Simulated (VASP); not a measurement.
Here is the system:

```
CELL_PARAMETERS angstrom
      1.27920     0.73855     4.95287
     -1.27920     0.73855     4.95287
      0.00000    -1.47709     4.95287
ATOMIC_POSITIONS crystal
  Zn 0.00000 0.00000 0.00000
  F  0.75230 0.75230 0.75230
  F  0.58100 0.58100 0.58100
```

These are PBE GGA, VASP's PBE PAW potentials (set 64) (plane waves; VASP) values and carry that method's errors. Numerical set-up: 400 eV cut-off, 8×8×8 Γ-centred mesh, Fermi-Dirac smearing of 0.14 eV, potentials Zn F.

At this cut-off the stress carries a Pulay error, which pulls relaxed volumes low. Energy and stress use the plane-wave basis of the starting cell.

Task: The ions, cell shape and volume are relaxed. Give the cell that the relaxation ends in.

Result: 
```
CELL_PARAMETERS angstrom
      1.37675     0.79487     4.61281
     -1.37675     0.79487     4.61281
      0.00000    -1.58974     4.61281
ATOMIC_POSITIONS crystal
  Zn 0.99997 0.99997 0.99997
  F  0.75587 0.75587 0.75587
  F  0.57746 0.57746 0.57746
```
Space group R3m (160), at a tolerance of 0.03 Å.

Task: How do energy and volume change from the first to the last step?

Result: The energy (σ→0) changes by -208.6 meV/atom and the volume by +7.9 %, in 18 ionic steps.

| step | E(σ→0) (eV) | max force (eV/Å) | pressure (GPa) | volume (Å³) |
|---|---|---|---|---|
| 1 | -9.2304 | 1.152 | 35.00 | 28.08 |
| 2 | -8.7437 | 1.958 | -47.56 | 37.10 |
| 3 | -9.6953 | 0.589 | -6.66 | 31.69 |
| 4 | -9.6967 | 0.523 | -4.95 | 31.51 |
| 5 | -9.8340 | 0.319 | -2.59 | 31.21 |
| 6 | -9.8340 | 0.309 | -2.65 | 31.21 |
| 7 | -9.8441 | 0.367 | 2.15 | 30.53 |
| 8 | -9.8441 | 0.370 | 2.43 | 30.49 |
| 9 | -9.8513 | 0.186 | 1.64 | 30.41 |
| 10 | -9.8546 | 0.004 | 0.63 | 30.34 |
| 11 | -9.8548 | 0.042 | 0.12 | 30.32 |
| 12 | -9.8548 | 0.056 | 0.12 | 30.32 |
| 13 | -9.8558 | 0.038 | -0.18 | 30.32 |
| 14 | -9.8563 | 0.012 | -0.55 | 30.33 |
| 15 | -9.8563 | 0.015 | -0.51 | 30.33 |
| 16 | -9.8563 | 0.026 | 0.31 | 30.25 |
| 17 | -9.8564 | 0.011 | 0.03 | 30.28 |
| 18 | -9.8564 | 0.008 | -0.09 | 30.29 |

The structure was generated: ZnF2 was put into an ordered model structure, which need not be its known phase. This run relaxes it. Symmetry was kept, so distortions that lower it aren't found. The run is one of a series of settings (EDIFFG = -0.01, IBRION = 2, ISIF = 3, NSW = 50 against the base run), some of them coarse on purpose.
